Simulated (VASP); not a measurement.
VASP runs on Tc₂Ge (space group P4/nmm) share one base input (PBE GGA, plane waves, VASP's PBE PAW potentials (set 64)) and change the settings named in each case.

### POSCAR
```
Tc2Ge
1
    4.0539130000     0.0000000000     0.0000000000
    0.0000000000     4.0539130000     0.0000000000
    0.0000000000     0.0000000000     6.1856480000
Tc Ge
4 2
Direct
  0.0000000000   0.0000000000   0.0000000000
  0.5000000000   0.5000000000   0.0000000000
  0.5000000000   0.0000000000   0.2700000000
  0.0000000000   0.5000000000   0.7300000000
  0.5000000000   0.0000000000   0.7000000000
  0.0000000000   0.5000000000   0.3000000000
```

### INCAR
```
SYSTEM = Tc2Ge
PREC = Accurate
ENCUT = 300
EDIFF = 1E-6
NELM = 100
ALGO = Normal
LREAL = .FALSE.
LASPH = .TRUE.
ISMEAR = -1
SIGMA = 0.1
GGA = PE
LMAXMIX = 4
LWAVE = .FALSE.
LCHARG = .FALSE.
ISIF = 2
```

KPOINTS:
```
Automatic mesh
0
Gamma
3 3 2
0 0 0
```

POTCAR, in this order: Tc_pv Ge_d (PBE.64 set). Program: vasp_std.

```
change                                                                                                                                                              E(σ→0) (eV/atom)  pressure (GPa)  largest force (eV/Å)  −TS (eV)
------------------------------------------------------------------------------------------------------------------------------------------------------------------  ----------------  --------------  --------------------  --------
base run                                                                                                                                                                     -8.2833          -11.23                 0.579   -0.1774
GGA removed, POTCAR Tc_pv Ge_d (LDA.64 set)                                                                                                                                  -9.3570          -20.82                 0.134   -0.1761
GGA_COMPAT = .FALSE., LNONCOLLINEAR = .TRUE., LSORBIT = .TRUE., MAGMOM = 0.0 0.0 0.0 0.0 0.0 0.0 0.0 0.0 0.0 0.0 0.0 0.0 0.0 0.0 0.0 0.0 0.0 0.0, program vasp_ncl           -8.3524               …                 0.579         …
KPOINTS 2×2×2 Γ-centred mesh                                                                                                                                                 -8.0599           -9.28                 1.423   -0.2858
```

Problem. Complete the blanks.

Solution. 
- GGA_COMPAT = .FALSE., LNONCOLLINEAR = .TRUE., LSORBIT = .TRUE., MAGMOM = 0.0 0.0 0.0 0.0 0.0 0.0 0.0 0.0 0.0 0.0 0.0 0.0 0.0 0.0 0.0 0.0 0.0 0.0, program vasp_ncl, pressure (GPa): -11.12
- GGA_COMPAT = .FALSE., LNONCOLLINEAR = .TRUE., LSORBIT = .TRUE., MAGMOM = 0.0 0.0 0.0 0.0 0.0 0.0 0.0 0.0 0.0 0.0 0.0 0.0 0.0 0.0 0.0 0.0 0.0 0.0, program vasp_ncl, −TS (eV): -0.1756

Energies of different potentials or functionals have different zeros.  At 300 eV the pressure can carry a Pulay error. Both k-meshes are coarse for a metal with so small a cell: between them the largest force goes from 0.579 to 1.423 eV/Å, so the values hold for their mesh only and are not converged, and small shifts such as those from spin–orbit coupling may change on a denser mesh.

Left out are runs that ran out of time, are held back, or changed the cell or the kind of run, fixed moments of cells without a moment, rows past the twelfth, gaps on odd meshes, pressures of charged cells and columns that move by less than the noise.

The structure was generated: Tc2Ge was put into an ordered model structure, which need not be its known phase. The cell was not relaxed at this level, forces remain on its atoms.
